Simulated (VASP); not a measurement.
These are PBE GGA, VASP's PBE PAW potentials (set 64) (plane waves; VASP 6.6.1) values and carry that method's errors.

VASP input:

POSCAR:
```
Ge62P
1
   11.5673955220     0.0000000000     0.0000000000
    0.0000000000    11.5673955220    -0.0000000000
   -0.0000000000    -0.0000000000    11.5673955220
Ge P
62 1
Direct
  0.5019800000   0.0024840000   0.0019580000
  0.6251640000   0.1235830000   0.1224090000
  0.7496310000   0.2494820000   0.0001200000
  0.8748850000   0.3752940000   0.1252300000
  0.7513830000   0.0011260000   0.2506350000
  0.8746080000   0.1238820000   0.3775120000
 -0.0008810000  -0.0014910000  -0.0023020000
  0.1275600000   0.1230270000   0.1240570000
  0.2477250000   0.2485410000  -0.0005640000
  0.3771000000   0.3741810000   0.1275700000
  0.4975010000   0.4992140000  -0.0006310000
  0.6264010000   0.6273270000   0.1240440000
  0.7496420000   0.7487810000   0.0015960000
  0.8757330000   0.8727130000   0.1255500000
  0.2515670000  -0.0024810000   0.2497640000
  0.3765390000   0.1275910000   0.3754450000
  0.4975550000   0.2497160000   0.2483470000
  0.7501920000   0.4978810000   0.2512260000
  0.8773310000   0.6273510000   0.3743360000
  0.5005080000   0.0008590000   0.5000560000
  0.6248460000   0.1223960000   0.6227090000
  0.7496540000   0.2496370000   0.4983340000
  0.8751580000   0.3755250000   0.6261710000
  0.7489730000  -0.0005070000   0.7517110000
  0.8754620000   0.1260950000   0.8750560000
  0.0017500000   0.5011700000   0.0019420000
  0.1234270000   0.6239320000   0.1248720000
  0.2499660000   0.7505710000   0.0016910000
  0.3751470000   0.8773290000   0.1261840000
 -0.0017030000   0.2506350000   0.2503300000
  0.1263970000   0.3766260000   0.3739320000
  0.2480830000   0.5007180000   0.2473930000
  0.3765300000   0.6250110000   0.3776360000
  0.5025660000   0.7485530000   0.2518560000
  0.6266590000   0.8736010000   0.3758320000
  0.0025300000   0.0012280000   0.4978560000
  0.1250030000   0.1248000000   0.6223530000
  0.2525920000   0.2520020000   0.4985010000
  0.3755590000   0.3748510000   0.6242530000
  0.6251550000   0.6253440000   0.6267690000
  0.7476820000   0.7505640000   0.5000190000
  0.8731990000   0.8731200000   0.6257310000
  0.2520300000  -0.0024770000   0.7496180000
  0.3770040000   0.1248750000   0.8742980000
  0.4986250000   0.2476050000   0.7482780000
  0.6253010000   0.3751600000   0.8752340000
  0.7489350000   0.5019380000   0.7518400000
  0.8748180000   0.6263330000   0.8765040000
 -0.0006990000   0.7482890000   0.2486900000
  0.1236060000   0.8744270000   0.3723870000
 -0.0011620000   0.5001970000   0.4995920000
  0.1251690000   0.6262730000   0.6272860000
  0.2490770000   0.7487840000   0.4998740000
  0.3755810000   0.8733420000   0.6224970000
 -0.0015690000   0.2486480000   0.7496620000
  0.1256940000   0.3739470000   0.8775210000
  0.2519680000   0.5006400000   0.7491400000
  0.3732490000   0.6258470000   0.8761420000
  0.4976990000   0.7514590000   0.7520610000
  0.6257010000   0.8760780000   0.8769270000
  0.0023790000   0.7492150000   0.7476630000
  0.1239980000   0.8732550000   0.8743320000
  0.5006740000   0.4984910000   0.4981490000
```

File KPOINTS:
```
Automatic mesh
0
Gamma
1 1 1
0 0 0
```

INCAR:
```
SYSTEM = Ge62P
PREC = Normal
ENCUT = 400
EDIFF = 1E-5
NELM = 100
ALGO = Fast
LREAL = Auto
LASPH = .TRUE.
ISMEAR = 0
SIGMA = 0.05
GGA = PE
LMAXMIX = 4
LWAVE = .FALSE.
LCHARG = .FALSE.
NELMIN = 4
ISYM = 0
NELECT = 254.0
IBRION = 2
ISIF = 2
NSW = 60
EDIFFG = -0.03
```

POTCAR, in this order: Ge P (PBE.64 set). Program: vasp_gam.

The run wrote:

**OSZICAR**
```
...
RMM:   5    -0.272008609925E+03   -0.16282E-04   -0.19020E-04   338   0.255E-02    0.150E-02
RMM:   6    -0.272008612371E+03   -0.24462E-05   -0.40191E-05   232   0.116E-02
   7 F= -.27200861E+03 E0= -.27197795E+03  d E =-.241279E-01
       N       E                     dE             d eps       ncg     rms          rms(c)
DAV:   1    -0.272018318230E+03   -0.97083E-02   -0.38850E-01   336   0.115E+00    0.181E-01
RMM:   2    -0.272019995422E+03   -0.16772E-02   -0.20449E-02   320   0.256E-01    0.639E-02
RMM:   3    -0.272020371623E+03   -0.37620E-03   -0.35299E-03   342   0.106E-01    0.388E-02
RMM:   4    -0.272020404463E+03   -0.32840E-04   -0.48124E-04   326   0.402E-02    0.174E-02
RMM:   5    -0.272020412417E+03   -0.79546E-05   -0.10045E-04   287   0.180E-02    0.694E-03
RMM:   6    -0.272020413493E+03   -0.10759E-05   -0.17890E-05   207   0.752E-03
   8 F= -.27202041E+03 E0= -.27198980E+03  d E =-.118011E-01
       N       E                     dE             d eps       ncg     rms          rms(c)
DAV:   1    -0.272022693509E+03   -0.22811E-02   -0.83480E-01   336   0.169E+00    0.265E-01
RMM:   2    -0.272026315057E+03   -0.36215E-02   -0.44014E-02   320   0.375E-01    0.939E-02
RMM:   3    -0.272027128119E+03   -0.81306E-03   -0.75866E-03   342   0.156E-01    0.569E-02
RMM:   4    -0.272027201424E+03   -0.73305E-04   -0.10320E-03   325   0.588E-02    0.252E-02
RMM:   5    -0.272027220029E+03   -0.18604E-04   -0.21821E-04   339   0.263E-02    0.101E-02
RMM:   6    -0.272027222588E+03   -0.25589E-05   -0.40858E-05   228   0.111E-02
   9 F= -.27202722E+03 E0= -.27199668E+03  d E =-.186102E-01
       N       E                     dE             d eps       ncg     rms          rms(c)
DAV:   1    -0.272033748548E+03   -0.65285E-02   -0.36974E-01   352   0.110E+00    0.158E-01
RMM:   2    -0.272035314296E+03   -0.15657E-02   -0.18578E-02   320   0.240E-01    0.586E-02
RMM:   3    -0.272035675457E+03   -0.36116E-03   -0.33018E-03   343   0.102E-01    0.386E-02
RMM:   4    -0.272035699984E+03   -0.24527E-04   -0.43715E-04   324   0.389E-02    0.128E-02
RMM:   5    -0.272035707910E+03   -0.79263E-05   -0.86952E-05   274   0.164E-02
  10 F= -.27203571E+03 E0= -.27200501E+03  d E =-.848532E-02
       N       E                     dE             d eps       ncg     rms          rms(c)
DAV:   1    -0.272037764113E+03   -0.20641E-02   -0.62750E-01   328   0.143E+00    0.207E-01
RMM:   2    -0.272040428694E+03   -0.26646E-02   -0.31419E-02   320   0.313E-01    0.766E-02
RMM:   3    -0.272041025099E+03   -0.59640E-03   -0.54344E-03   342   0.131E-01    0.511E-02
RMM:   4    -0.272041060339E+03   -0.35240E-04   -0.67470E-04   325   0.499E-02    0.163E-02
RMM:   5    -0.272041073092E+03   -0.12753E-04   -0.13549E-04   314   0.212E-02    0.820E-03
RMM:   6    -0.272041074731E+03   -0.16391E-05   -0.25997E-05   213   0.927E-03
  11 F= -.27204107E+03 E0= -.27201024E+03  d E =-.138521E-01
       N       E                     dE             d eps       ncg     rms          rms(c)
DAV:   1    -0.272041117927E+03   -0.44835E-04   -0.63234E-02   360   0.452E-01    0.653E-02
RMM:   2    -0.272041387993E+03   -0.27007E-03   -0.32030E-03   320   0.996E-02    0.242E-02
RMM:   3    -0.272041449013E+03   -0.61020E-04   -0.57035E-04   342   0.421E-02    0.160E-02
RMM:   4    -0.272041452216E+03   -0.32032E-05   -0.76330E-05   258   0.162E-02
  12 F= -.27204145E+03 E0= -.27201058E+03  d E =-.142296E-01
       N       E                     dE             d eps       ncg     rms          rms(c)
DAV:   1    -0.272045197871E+03   -0.37489E-02   -0.34753E-01   336   0.106E+00    0.165E-01
RMM:   2    -0.272046932704E+03   -0.17348E-02   -0.19787E-02   320   0.250E-01    0.593E-02
RMM:   3    -0.272047297195E+03   -0.36449E-03   -0.33778E-03   343   0.105E-01    0.402E-02
RMM:   4    -0.272047315090E+03   -0.17896E-04   -0.43008E-04   324   0.398E-02    0.176E-02
RMM:   5    -0.272047322412E+03   -0.73215E-05   -0.91931E-05   281   0.173E-02
  13 F= -.27204732E+03 E0= -.27201673E+03  d E =-.587020E-02
       N       E                     dE             d eps       ncg     rms          rms(c)
DAV:   1    -0.272047951158E+03   -0.63607E-03   -0.10778E-01   336   0.589E-01    0.918E-02
RMM:   2    -0.272048495023E+03   -0.54386E-03   -0.61878E-03   320   0.140E-01    0.333E-02
RMM:   3    -0.272048608794E+03   -0.11377E-03   -0.10612E-03   343   0.588E-02    0.229E-02
RMM:   4    -0.272048613815E+03   -0.50205E-05   -0.13640E-04   314   0.225E-02    0.102E-02
RMM:   5    -0.272048615702E+03   -0.18870E-05   -0.27730E-05   214   0.985E-03
  14 F= -.27204862E+03 E0= -.27201818E+03  d E =-.716349E-02
       N       E                     dE             d eps       ncg     rms          rms(c)
DAV:   1    -0.272044582767E+03    0.40310E-02   -0.43008E-01   336   0.118E+00    0.184E-01
RMM:   2    -0.272046731994E+03   -0.21492E-02   -0.24512E-02   320   0.278E-01    0.658E-02
RMM:   3    -0.272047181257E+03   -0.44926E-03   -0.41654E-03   342   0.117E-01    0.443E-02
RMM:   4    -0.272047204828E+03   -0.23571E-04   -0.53673E-04   327   0.443E-02    0.198E-02
RMM:   5    -0.272047213835E+03   -0.90066E-05   -0.11332E-04   295   0.192E-02    0.119E-02
RMM:   6    -0.272047214709E+03   -0.87410E-06   -0.16811E-05   206   0.782E-03
  15 F= -.27204721E+03 E0= -.27201713E+03  d E =-.576249E-02
       N       E                     dE             d eps       ncg     rms          rms(c)
DAV:   1    -0.272047205916E+03    0.79187E-05   -0.25665E-01   320   0.908E-01    0.142E-01
RMM:   2    -0.272048478254E+03   -0.12723E-02   -0.14454E-02   320   0.213E-01    0.509E-02
RMM:   3    -0.272048748270E+03   -0.27002E-03   -0.24499E-03   341   0.894E-02    0.336E-02
RMM:   4    -0.272048767243E+03   -0.18974E-04   -0.31342E-04   326   0.339E-02    0.159E-02
RMM:   5    -0.272048774039E+03   -0.67960E-05   -0.64081E-05   255   0.148E-02
  16 F= -.27204877E+03 E0= -.27201842E+03  d E =-.732182E-02
       N       E                     dE             d eps       ncg     rms          rms(c)
DAV:   1    -0.272050759759E+03   -0.19925E-02   -0.18925E-01   336   0.786E-01    0.125E-01
RMM:   2    -0.272051683937E+03   -0.92418E-03   -0.10741E-02   320   0.183E-01    0.449E-02
RMM:   3    -0.272051883690E+03   -0.19975E-03   -0.18763E-03   343   0.770E-02    0.287E-02
RMM:   4    -0.272051893735E+03   -0.10045E-04   -0.24264E-04   324   0.293E-02    0.131E-02
RMM:   5    -0.272051897003E+03   -0.32676E-05   -0.48914E-05   234   0.129E-02
  17 F= -.27205190E+03 E0= -.27202182E+03  d E =-.312296E-02
       N       E                     dE             d eps       ncg     rms          rms(c)
DAV:   1    -0.272051918949E+03   -0.25214E-04   -0.11999E-01   336   0.626E-01    0.992E-02
RMM:   2    -0.272052517817E+03   -0.59887E-03   -0.69013E-03   320   0.147E-01    0.360E-02
RMM:   3    -0.272052648869E+03   -0.13105E-03   -0.12214E-03   343   0.621E-02    0.239E-02
RMM:   4    -0.272052655878E+03   -0.70096E-05   -0.16011E-04   319   0.238E-02    0.112E-02
RMM:   5    -0.272052658066E+03   -0.21873E-05   -0.32885E-05   222   0.106E-02
  18 F= -.27205266E+03 E0= -.27202281E+03  d E =-.388403E-02
       N       E                     dE             d eps       ncg     rms          rms(c)
DAV:   1    -0.272053327091E+03   -0.67121E-03   -0.18307E-01   336   0.786E-01    0.123E-01
RMM:   2    -0.272054143698E+03   -0.81661E-03   -0.96485E-03   320   0.177E-01    0.442E-02
RMM:   3    -0.272054328267E+03   -0.18457E-03   -0.17453E-03   343   0.755E-02    0.289E-02
RMM:   4    -0.272054341299E+03   -0.13032E-04   -0.23430E-04   324   0.291E-02    0.136E-02
RMM:   5    -0.272054344907E+03   -0.36084E-05   -0.48617E-05   235   0.131E-02
  19 F= -.27205434E+03 E0= -.27202467E+03  d E =-.168684E-02
```

### OUTCAR
```
------------------------ aborting loop because EDIFF is reached ----------------------------------------
  FORCE on cell =-STRESS in cart. coord.  units (eV):
  Direction    XX          YY          ZZ          XY          YZ          ZX
  --------------------------------------------------------------------------------------
  Total       21.1140970     21.1576269     21.1391785      1.5083534     -1.6182796      1.5822543
  in kB       21.8562847     21.9013447     21.8822478      1.5613740     -1.6751642      1.6378726
  external PRESSURE =      21.8799590 kB  Pullay stress =       0.0000000 kB
  volume of cell :     1547.77
      direct lattice vectors                 reciprocal lattice vectors
    11.567395522  0.000000000  0.000000000     0.086449884  0.000000000  0.000000000
     0.000000000 11.567395522  0.000000000     0.000000000  0.086449884  0.000000000
     0.000000000  0.000000000 11.567395522     0.000000000  0.000000000  0.086449884
 POSITION                                       TOTAL-FORCE (eV/Angst)
 -----------------------------------------------------------------------------------
      5.75318      0.01781      0.02097         0.015609      0.006903      0.003813
      7.25929      1.44921      1.44902        -0.003781     -0.012218     -0.005815
      8.69548      2.87708     11.55501         0.004304     -0.004670     -0.007605
     10.12407      4.31223      1.44945        -0.006858      0.001261      0.004260
      8.69457     11.55295      2.87660         0.006728     -0.000807     -0.006951
     10.12360      1.44618      4.31267        -0.000610      0.001378      0.003093
      0.01378     11.54795     11.55231        -0.004699      0.004898      0.004147
      1.46761      1.42600      1.42938         0.007483      0.004152      0.003565
      2.90754      2.87993      0.00992        -0.003522      0.007569     -0.006423
      4.39462      4.32016      1.47562         0.012533      0.008609      0.012911
      5.79410      5.76817     11.56658        -0.002026     -0.000385     -0.008379
      7.24125      7.16582      1.47877        -0.001936      0.003995     -0.003892
      8.68377      8.65400      0.01371        -0.009536      0.003628     -0.002383
     10.13818     10.09471      1.43261        -0.006138     -0.007427      0.001417
      2.90802      0.00824      2.88460        -0.000478     -0.007441      0.012299
      4.39746      1.47741      4.32201         0.003508      0.003317      0.000878
      5.92557      2.96475      2.96330        -0.011015      0.005835      0.006151
      8.59879      5.63687      2.96515         0.000455      0.003718      0.004037
     10.08436      7.16585      4.32391         0.009370      0.005701     -0.001686
      5.79646      0.00069      5.76946        -0.001104     -0.017595      0.000575
      7.24360      1.47737      7.16870        -0.002788      0.002409      0.003037
      8.60165      2.96250      5.63964         0.000551      0.007169      0.005907
     10.08705      4.32232      7.16772         0.001466     -0.003348      0.010374
      8.68356      0.01098      8.65724        -0.006825     -0.008569      0.006416
     10.13740      1.42895     10.09968        -0.000440      0.001616     -0.013270
     11.55261      5.81825      0.02162        -0.002664     -0.008232     -0.002230
      1.48067      7.20629      1.47570        -0.006777     -0.005111     -0.004527
      2.87953      8.68905      0.02691         0.012194     -0.017417      0.004506
      4.36330     10.08841      1.47231         0.004603      0.011597      0.000312
      0.01779      2.87500      2.87676         0.007453     -0.005655      0.000807
      1.46223      4.31265      4.31507         0.001077      0.003250     -0.001734
      2.93428      5.76311      2.93381        -0.003631     -0.001166     -0.005257
      4.36263      7.20646      4.42482        -0.006196      0.003914      0.000335
      5.80400      8.63476      2.93225         0.003787      0.005915      0.000681
      7.25528     10.10890      4.31195        -0.004031     -0.009748      0.008789
     11.55175      0.01827      5.82022        -0.001149     -0.000942     -0.005497
      1.48060      1.47356      7.20713        -0.005230     -0.004048     -0.004243
      2.93587      2.93225      5.76452        -0.008315     -0.001619      0.011658
      4.36201      4.42367      7.21038        -0.002679      0.003002     -0.005071
      7.14610      7.20990      7.20970         0.000603     -0.001270      0.000455
      8.63655      8.63678      5.76394        -0.008429      0.003281      0.003084
     10.09783     10.08738      7.20697         0.003245      0.013424     -0.005803
      2.87953      0.02552      8.69059         0.014939      0.003669     -0.020024
      4.36552      1.46960     10.09027         0.001418     -0.001314      0.007228
      5.80560      2.93161      8.63678        -0.001579     -0.004716      0.003554
      7.25647      4.31212     10.10970        -0.004626      0.005183     -0.007767
      8.63635      5.76359      8.63646        -0.000632      0.000054      0.001013
     10.09756      7.20280     10.09162         0.000626     -0.007618      0.006989
     11.55597      8.65551      2.88897         0.006862      0.001097      0.009679
      1.43627     10.12944      4.34269        -0.006145      0.010599     -0.003491
     11.56517      5.76907      5.76962         0.011972     -0.000112      0.001955
      1.41818      7.23353      7.23463         0.007684     -0.005039     -0.003276
      2.86620      8.70089      5.82862        -0.006761      0.004467      0.006292
      4.33369     10.14743      7.23587         0.001694     -0.005139     -0.003449
     11.55584      2.88429      8.65929        -0.000122      0.010826     -0.002459
      1.43503      4.33889     10.13287        -0.002402     -0.000183      0.006609
      2.86358      5.82716      8.70370        -0.004656      0.003278     -0.000285
      4.33206      7.23555     10.14720         0.004598     -0.005869     -0.005060
      5.74201      8.70429      8.70515        -0.002857      0.009766      0.007116
      7.23230     10.13135     10.13514        -0.006951      0.003858     -0.002468
     11.54262      8.68700      8.69186        -0.004172     -0.013369     -0.022863
      1.46350     10.10425     10.10629         0.006498     -0.006212     -0.010798
      5.71421      5.85691      5.85819         0.000498     -0.002095      0.008762
 -----------------------------------------------------------------------------------
    total drift:                                0.062804     -0.032832     -0.004940
  FREE ENERGIE OF THE ION-ELECTRON SYSTEM (eV)
  ---------------------------------------------------
  free  energy   TOTEN  =      -272.0543449074 eV

  energy  without entropy=     -271.9950003967  energy(sigma->0) =     -272.02467265

 reached required accuracy - stopping structural energy minimisation
```
(Selected blocks of OUTCAR.)

**CONTCAR**
```
Ge62P
   1.00000000000000
    11.5673955220000000    0.0000000000000000    0.0000000000000000
     0.0000000000000000   11.5673955220000000    0.0000000000000000
     0.0000000000000000    0.0000000000000000   11.5673955220000000
  Ge              P
    62     1
Direct
     0.4973617539892934    0.0015393316249631    0.0018127321036569
     0.6275649377042996    0.1252836232604713    0.1252673234413766
     0.7517234605336415    0.2487235981372869    0.9989292926949280
     0.8752244131537199    0.3727915122983744    0.1253047566778814
     0.7516441440510132    0.9987510794831043    0.2486816005506368
     0.8751838623409169    0.1250225225875875    0.3728300916184282
     0.0011916045595861    0.9983189639615163    0.9986955973691577
     0.1268749333087967    0.1232778049549911    0.1235699008266623
     0.2513562089697725    0.2489696500516334    0.0008576249472433
     0.3799142828541917    0.3734769143399148    0.1275668502164571
     0.5008992295813848    0.4986578822063422    0.9999296927504669
     0.6260054396381201    0.6194841908828919    0.1278398453820092
     0.7507110919557745    0.7481376275858724    0.0011848524589077
     0.8764441040223442    0.8726867922155360    0.1238486401640138
     0.2513978854718141    0.0007123834057056    0.2493737370160645
     0.3801596900201619    0.1277219467771970    0.3736374047418964
     0.5122645782224012    0.2563024228716945    0.2561767626327956
     0.7433646203931252    0.4873071203491078    0.2563370149028315
     0.8717915713463723    0.6194864772788102    0.3738016874170265
     0.5011035766495772    0.0000599922271082    0.4987688270540951
     0.6262079509421391    0.1277183198882841    0.6197334658204844
     0.7436114978275603    0.2561078679993621    0.4875461125242082
     0.8720239617031253    0.3736640581021516    0.6196486396539627
     0.7506924514463488    0.0009494852596878    0.7484175487409941
     0.8763767322405892    0.1235328476595923    0.8731158949255931
     0.9987220145429075    0.5029874632133964    0.0018694508130312
     0.1280038900683022    0.6229832554558898    0.1275741586996864
     0.2489349989762240    0.7511676264076642    0.0023267502329348
     0.3772069452253149    0.8721422775631027    0.1272813955898266
     0.0015381841214178    0.2485430837260784    0.2486952893961465
     0.1264097934737795    0.3728282969733388    0.3730374257049827
     0.2536682411057435    0.4982199271501057    0.2536279487968823
     0.3771491426868781    0.6229976822445739    0.3825250770071157
     0.5017547531602872    0.7464741653613488    0.2534922969133840
     0.6272176997450168    0.8739136054632488    0.3727671850900220
     0.9986470267671151    0.0015797408391397    0.5031576868099538
     0.1279975872187042    0.1273888907124244    0.6230553311536695
     0.2538053968407355    0.2534929860274843    0.4983420841353565
     0.3770954177665598    0.3824257061274683    0.6233364765432599
     0.6177797959784361    0.6232954289353149    0.6232774174360360
     0.7466290252622597    0.7466484547715645    0.4982918138686001
     0.8729560673751551    0.8720529770202390    0.6230420745118010
     0.2489346147139458    0.0022066262479502    0.7513001110194506
     0.3773987175625503    0.1270466149989783    0.8723029807384498
     0.5018934955705410    0.2534372082825180    0.7466483055101333
     0.6273207208791751    0.3727820348041487    0.8739822407853594
     0.7466113013634005    0.4982613771732980    0.7466210746504359
     0.8729324780699792    0.6226808707143944    0.8724197067344365
     0.9990123778055680    0.7482682493866432    0.2497510940496685
     0.1241650777707968    0.8756885936246159    0.3754254360590515
     0.9998073708076279    0.4987352304104652    0.4987829986775187
     0.1226016108848699    0.6253377992178563    0.6254329940282720
     0.2477830645010237    0.7521910799512335    0.5038831131767966
     0.3746466497544368    0.8772437394140455    0.6255403853591283
     0.9990007437534425    0.2493466673077369    0.7485944521038986
     0.1240583324372281    0.3750963759294970    0.8759856137311079
     0.2475564904943141    0.5037573749425805    0.7524340278918269
     0.3745063130963925    0.6255125800876175    0.8772246352236607
     0.4963964360865427    0.7524849308095856    0.7525591831594500
     0.6252311552739674    0.8758544626078530    0.8761819426481565
     0.9978579677313504    0.7509898470211238    0.7514100124386451
     0.1265193829655033    0.8735110290403368    0.8736877093169442
     0.4939927352364132    0.5063293246259640    0.5064402233631736
```

The cell is charged, with a uniform compensating background. The supercell is sampled at Γ alone, which is coarse: total energies, pressure and levels can be off, energies of defects by several tenths of an eV.

The cell is a supercell with a defect, built from Ge (diamond): P on a Ge site next to a Ge vacancy, an end point of P's hop into that vacancy, charge -1. Smearing leaves three levels around the Fermi level partly filled (1.37, 0.32 and 0.31 electrons), so this is not a clean closed-shell state. The run is not spin-polarised, so no state with unpaired spins was tried.
